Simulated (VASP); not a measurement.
# WCl5 in VASP: notebook, part 2 of 2

VASP 6.6.1. Earlier steps stand in the parts before.

### 4 Single point, PBE

This run uses another cell than the first one, of 31.92 Å³/atom.

INCAR reads:

```
SYSTEM = WCl5
ALGO     = Normal         ! electronic algorithm
EDIFF    = 1E-6           ! SCF threshold, eV
ENCUT    = 500            ! plane-wave cutoff, eV
GGA      = PE             ! functional
GGA_COMPAT= .FALSE.      
ISIF     = 2              ! what is computed and relaxed
ISMEAR   = 0              ! smearing method
LASPH    = .TRUE.         ! aspherical terms in the spheres
LCHARG   = .FALSE.        ! write CHGCAR
LREAL    = .FALSE.        ! projectors in reciprocal space
LWAVE    = .FALSE.        ! write WAVECAR
NBANDS   = 34             ! bands
NELM     = 120            ! most SCF steps
PREC     = Accurate       ! precision mode
SIGMA    = 0.15           ! smearing width, eV
```

KPOINTS reads:

```
k-points
0
G
  3 3 1
  0 0 0
```

POSCAR reads:

```
WCl5
1.0
    5.2851566948      0.0000000036      0.0000000000
   -2.6425783505      4.5770799589      0.0000000000
    0.0000000000      0.0000000000      7.9176381392
W Cl
1 5
Direct
    0.0000000000      0.0000000000      0.0000000000
    0.3333333333      0.6666666667      0.5000000000
    0.6666666667      0.3333333333      0.5000000000
    0.5000000000      0.0000000000      0.0000000000
    0.0000000000      0.5000000000      0.0000000000
    0.5000000000      0.5000000000      0.0000000000
```

Potentials or basis: VASP PAW PBE potentials, release 64 (W_sv, Cl).

Run with:

```sh
> cat potpaw_PBE.64/W_sv/POTCAR potpaw_PBE.64/Cl/POTCAR > POTCAR
> mpirun -np 1 vasp_std > vasp.out
```

OUTCAR:

```text
SYSTEM = WCl5
   EDIFF = 1E-6
   ENCUT = 500
   GGA = PE
   ISIF = 2
   ISMEAR = 0
   LASPH = .TRUE.
   LREAL = .FALSE.
   NELM = 120
   PREC = Accurate

 ion  position               nearest neighbor table
   1  0.000  0.000  0.000-   4 2.64   4 2.64   5 2.64   5 2.64   6 2.64   6 2.64
   2  0.333  0.667  0.500-
   3  0.667  0.333  0.500-
   4  0.500  0.000  0.000-   1 2.64   1 2.64   6 2.64   6 2.64   5 2.64   5 2.64
   5  0.000  0.500  0.000-   6 2.64   6 2.64   1 2.64   1 2.64   4 2.64   4 2.64
   6  0.500  0.500  0.000-   5 2.64   5 2.64   4 2.64   4 2.64   1 2.64   1 2.64

  LATTYP: Found a hexagonal cell.
 ALAT       =     5.2851566948
 C/A-ratio  =     1.4980895736

  Lattice vectors:

 A1 = (   5.2851566948,   0.0000000036,   0.0000000000)
 A2 = (  -2.6425783505,   4.5770799589,   0.0000000000)
 A3 = (   0.0000000000,   0.0000000000,   7.9176381392)

Analysis of symmetry for initial positions (statically):
=====================================================================
 Subroutine PRICEL returns:
[... 159 lines left out ...]

 val. band max:        0.1890774959   @ k =   0.3333   0.3333   0.0000
 cond. band min:       0.2571661713   @ k =   0.3333   0.0000   0.0000
 fundamental gap:      0.0680886754
 Fermi energy:         0.2324780605

 k-point     1 :       0.0000    0.0000    0.0000
  band No.  band energies     occupation
      1     -74.7469      2.00000
      2     -38.9845      2.00000
      3     -38.9845      2.00000
      4     -38.6913      2.00000
      5     -17.3105      2.00000
      6     -14.7230      2.00000
[... 100 lines left out ...]
     33       7.3684      0.00000
     34       8.3966      0.00000

------------------------ aborting loop because EDIFF is reached ----------------------------------------

  FORCE on cell =-STRESS in cart. coord.  units (eV):
  Direction    XX          YY          ZZ          XY          YZ          ZX
  --------------------------------------------------------------------------------------
  -------------------------------------------------------------------------------------
  Total        0.8649597      0.8649597     -0.5113254      0.0000000      0.0000000      0.0000000
  in kB        7.2354315      7.2354315     -4.2772632      0.0000000      0.0000000      0.0000000
  external PRESSURE =       3.3978666 kB  Pullay stress =       0.0000000 kB

 VOLUME and BASIS-vectors are now :
 -----------------------------------------------------------------------------
  energy-cutoff  :      500.00
  volume of cell :      191.53
      direct lattice vectors                 reciprocal lattice vectors
     5.285156695  0.000000004  0.000000000     0.189209149  0.109239953  0.000000000
    -2.642578351  4.577079959  0.000000000    -0.000000000  0.218479906  0.000000000
     0.000000000  0.000000000  7.917638139     0.000000000  0.000000000  0.126300291

 POSITION                                       TOTAL-FORCE (eV/Angst)
 -----------------------------------------------------------------------------------
      0.00000      0.00000      0.00000         0.000000     -0.000000      0.000000
     -0.00000      3.05139      3.95882         0.000000     -0.000000      0.000000
      2.64258      1.52569      3.95882        -0.000000      0.000000      0.000000
      2.64258      0.00000      0.00000         0.000000     -0.000000      0.000000
     -1.32129      2.28854      0.00000         0.000000     -0.000000      0.000000
      1.32129      2.28854      0.00000         0.000000     -0.000000      0.000000
 -----------------------------------------------------------------------------------
    total drift:                               -0.000000      0.000000     -0.000000

  FREE ENERGIE OF THE ION-ELECTRON SYSTEM (eV)
  ---------------------------------------------------
  free  energy   TOTEN  =       -15.3072970016 eV

  energy  without entropy=      -15.0430099486  energy(sigma->0) =      -15.17515348
```

Wall time 35 s (1 thread of Intel Xeon 8481C, shared host); peak memory 0.29 GiB.

Results:

| Property | Result |
| --- | --- |
| Free energy | -15.3073 eV |
| Pressure | 0.3 GPa |
| Band gap on the k mesh | zero (an odd number of electrons rules out a gap without spin polarisation) |

Stress tensor (GPa, compression positive):
```
 0.72  0.00  0.00
 0.00  0.72  0.00
 0.00  0.00 -0.43
```

Caveat: the k points lie up to 0.79 Å⁻¹ apart, too coarse for converged energies and pressures of a metal; spin-orbit coupling is left out, which moves the levels of the heavy elements; this functional lacks dispersion, which binds layers or chains, so the pressure and a relaxed spacing across them are unreliable; an odd number of electrons without spin polarisation forces a metal; a magnetic or distorted state may lie lower.

### 5 Single point, PBE

This run uses another cell than the first one, of 40.12 Å³/atom.

INCAR reads:

```
SYSTEM = WCl5
  PREC = Accurate
  ENCUT = 500
  EDIFF = 1E-6
  ISMEAR = 0
  SIGMA = 0.15
  LREAL = .False.
  LASPH = .True.
  NELM = 120
  ALGO = Normal
  ISIF = 2
  LWAVE = .False.
  LCHARG = .True.
  GGA = PE
  LELF = .True.
  LVHAR = .True.
  NBANDS = 34
  GGA_COMPAT = .False.
```

KPOINTS reads:

```
Automatic mesh
0
Gamma
  3 3 2
  0 0 0
```

POSCAR reads:

```
WCl5
1.0
    5.4488176000      0.0000000000      0.0000000000
   -2.7244088000      4.7188144622      0.0000000000
    0.0000000000      0.0000000000      9.3614863362
W Cl
1 5
Direct
    0.0000000000      0.0000000000      0.2806016705
    0.4981510651      0.0000000000      0.7816898881
    0.0000000000      0.4981510651      0.7816898881
    0.5018489349      0.5018489349      0.7816898881
    0.0000000000      0.0000000000      0.0483665499
    0.0000000000      0.0000000000      0.5128938654
```

Potentials or basis: VASP PAW PBE potentials, release 64 (W_sv, Cl).

Run with:

```sh
> cat potpaw_PBE.64/W_sv/POTCAR potpaw_PBE.64/Cl/POTCAR > POTCAR
> mpirun -np 1 vasp_std > vasp.out
```

OUTCAR:

```text
SYSTEM = WCl5
   PREC = Accurate
   ENCUT = 500
   EDIFF = 1E-6
   ISMEAR = 0
   LREAL = .False.
   LASPH = .True.
   NELM = 120
   ISIF = 2
   GGA = PE

 ion  position               nearest neighbor table
   1  0.000  0.000  0.281-   5 2.17   6 2.17
   2  0.498  0.000  0.782-
   3  0.000  0.498  0.782-
   4  0.502  0.502  0.782-
   5  0.000  0.000  0.048-   1 2.17
   6  0.000  0.000  0.513-   1 2.17

  LATTYP: Found a hexagonal cell.
 ALAT       =     5.4488176000
 C/A-ratio  =     1.7180766587

  Lattice vectors:

 A1 = (   5.4488176000,   0.0000000000,   0.0000000000)
 A2 = (  -2.7244088000,   4.7188144622,   0.0000000000)
 A3 = (   0.0000000000,   0.0000000000,   9.3614863362)

Analysis of symmetry for initial positions (statically):
=====================================================================
 Subroutine PRICEL returns:
 Original cell was already a primitive cell.

 Routine SETGRP: Setting up the symmetry group for a
[... 157 lines left out ...]

 E-fermi :  -1.0675     XC(G=0):  -6.6435

 val. band max:       -1.0733434948   @ k =   0.3333  -0.0000   0.5000
 cond. band min:      -1.0323410688   @ k =   0.3333   0.3333   0.5000
 fundamental gap:      0.0410024260
 Fermi energy:        -1.0675448568

 k-point     1 :       0.0000    0.0000    0.0000
  band No.  band energies     occupation
      1     -76.0684      2.00000
      2     -40.4277      2.00000
      3     -40.1137      2.00000
      4     -40.1137      2.00000
      5     -17.1155      2.00000
      6     -16.4442      2.00000
[... 211 lines left out ...]
     33       6.5923      0.00000
     34       6.5923      0.00000

------------------------ aborting loop because EDIFF is reached ----------------------------------------

  FORCE on cell =-STRESS in cart. coord.  units (eV):
  Direction    XX          YY          ZZ          XY          YZ          ZX
  --------------------------------------------------------------------------------------
  -------------------------------------------------------------------------------------
  Total       -0.2533373     -0.2533373      0.1103715      0.0000000      0.0000000     -0.0000000
  in kB       -1.6862803     -1.6862803      0.7346619      0.0000000      0.0000000     -0.0000000
  external PRESSURE =      -0.8792996 kB  Pullay stress =       0.0000000 kB

 VOLUME and BASIS-vectors are now :
 -----------------------------------------------------------------------------
  energy-cutoff  :      500.00
  volume of cell :      240.70
      direct lattice vectors                 reciprocal lattice vectors
     5.448817600  0.000000000  0.000000000     0.183526055  0.105958817  0.000000000
    -2.724408800  4.718814462  0.000000000     0.000000000  0.211917635  0.000000000
     0.000000000  0.000000000  9.361486336     0.000000000  0.000000000  0.106820644

 POSITION                                       TOTAL-FORCE (eV/Angst)
 -----------------------------------------------------------------------------------
      0.00000      0.00000      2.62685        -0.000000     -0.000000      0.000083
      2.71433      0.00000      7.31778        -0.000783     -0.000000     -0.001576
     -1.35717      2.35068      7.31778         0.000391     -0.000678     -0.001576
      1.36724      2.36813      7.31778         0.000391      0.000678     -0.001576
      0.00000      0.00000      0.45278        -0.000000     -0.000000      0.004593
      0.00000      0.00000      4.80145        -0.000000     -0.000000      0.000051
 -----------------------------------------------------------------------------------
    total drift:                                0.000000      0.000000      0.000574

  FREE ENERGIE OF THE ION-ELECTRON SYSTEM (eV)
  ---------------------------------------------------
  free  energy   TOTEN  =       -17.8248646381 eV

  energy  without entropy=      -17.6508382836  energy(sigma->0) =      -17.73785146
```

OSZICAR:

```text
N       E                     dE             d eps       ncg     rms          rms(c)
DAV:   1     0.364517224840E+03    0.36452E+03   -0.21977E+04   456   0.116E+03
DAV:   2     0.151414318860E+02   -0.34938E+03   -0.33247E+03   538   0.258E+02
DAV:   3    -0.236582774463E+02   -0.38800E+02   -0.37600E+02   478   0.857E+01
DAV:   4    -0.245181934598E+02   -0.85992E+00   -0.85683E+00   502   0.145E+01
DAV:   5    -0.245362164200E+02   -0.18023E-01   -0.18009E-01   510   0.221E+00    0.210E+01
DAV:   6    -0.427663050399E+02   -0.18230E+02   -0.33964E+01   442   0.281E+01    0.297E+01
DAV:   7    -0.184161325815E+02    0.24350E+02   -0.18855E+01   440   0.274E+01    0.843E+00
DAV:   8    -0.179806989991E+02    0.43543E+00   -0.26735E+00   442   0.545E+00    0.523E+00
DAV:   9    -0.178456582618E+02    0.13504E+00   -0.29947E-01   476   0.277E+00    0.200E+00
DAV:  10    -0.178293157105E+02    0.16343E-01   -0.21515E-02   530   0.763E-01    0.113E+00
DAV:  11    -0.178255285916E+02    0.37871E-02   -0.11136E-02   490   0.595E-01    0.361E-01
DAV:  12    -0.178266829699E+02   -0.11544E-02   -0.25002E-03   468   0.286E-01    0.330E-01
DAV:  13    -0.178247991410E+02    0.18838E-02   -0.58229E-04   472   0.165E-01    0.651E-02
DAV:  14    -0.178248466451E+02   -0.47504E-04   -0.93589E-05   446   0.484E-02    0.301E-02
DAV:  15    -0.178248629200E+02   -0.16275E-04   -0.25352E-05   468   0.255E-02    0.175E-02
DAV:  16    -0.178248643306E+02   -0.14106E-05   -0.57010E-06   426   0.122E-02    0.665E-03
DAV:  17    -0.178248646381E+02   -0.30747E-06   -0.63389E-07   346   0.391E-03
   1 F= -.17824865E+02 E0= -.17737851E+02  d E =-.174026E+00
```

stdout:

```text
POSCAR found type information on POSCAR W Cl
 POSCAR found :  2 types and       6 ions
 scaLAPACK will be used
 LDA part: xc-table for (Slater+PW92), standard interpolation
 POSCAR, INCAR and KPOINTS ok, starting setup
 FFT: planning ... GRIDC
 FFT: planning ... GRID_SOFT
 FFT: planning ... GRID
 WAVECAR not read
 entering main loop
```

Wall time 36 s (1 thread of Intel Xeon (Emerald Rapids), shared host); peak memory 0.32 GiB.

What came out:

| Quantity | Value |
| --- | --- |
| Free energy | -17.8249 eV |
| Pressure | -0.1 GPa |
| Largest force | 0.005 eV/Å |
| Band gap on the k mesh | zero (an odd number of electrons rules out a gap without spin polarisation) |

Forces in eV/Å, atoms in the order of the input:
```
W    0.000  0.000  0.000
Cl  -0.001  0.000 -0.002
Cl   0.000 -0.001 -0.002
Cl   0.000  0.001 -0.002
Cl   0.000  0.000  0.005
Cl   0.000  0.000  0.000
```

Caveat: the k points lie up to 0.44 Å⁻¹ apart, too coarse for converged energies and pressures of a metal; spin-orbit coupling is left out, which moves the levels of the heavy elements; an odd number of electrons without spin polarisation forces a metal; a magnetic or distorted state may lie lower.

### 6 Summary

| task | cell | k mesh | gap on the mesh (eV) | pressure (GPa) |
| --- | --- | --- | --- | --- |
| relaxation of cell and atoms | relaxed from a = 4.258, b = 4.258, c = 10.488 Å, angles 90.0, 90.0, 120.0°, 6 atoms, atomic positions A | 3 × 3 × 1 | none | 0.2 |
| single point | a = 5.409, b = 5.409, c = 9.517 Å, angles 90.0, 90.0, 120.0°, 6 atoms, atomic positions B | 3 × 3 × 2 | none | 0.0 |
| single point | a = 5.285, b = 5.285, c = 7.918 Å, angles 90.0, 90.0, 120.0°, 6 atoms, atomic positions A | 3 × 3 × 1 | none | 0.3 |
| single point | a = 5.449, b = 5.449, c = 9.361 Å, angles 90.0, 90.0, 120.0°, 6 atoms, atomic positions C | 3 × 3 × 2 | none | -0.1 |

Alike in all rows: level PBE; potentials or basis VASP PAW PBE potentials, release 64 (W_sv, Cl); no spin polarisation; cutoff (eV) 500; smearing gaussian 0.15 eV.

Caveats: all runs use coarse meshes; spin-orbit coupling is left out, which moves the levels of the heavy elements; an odd number of electrons without spin polarisation forces a metal; a magnetic or distorted state may lie lower; this functional lacks dispersion, which binds layers or chains, so the pressure and a relaxed spacing across them are unreliable (at least some runs); the highest band is partly filled, so the run has too few bands (at least some runs); a cell axis changed by over 15 % at a fixed basis, so the end point is rough (at least some runs).

Absolute energies hang on the potentials; compare differences alone.

The gap in the log of VASP goes by the Fermi energy; the results here count the filled bands.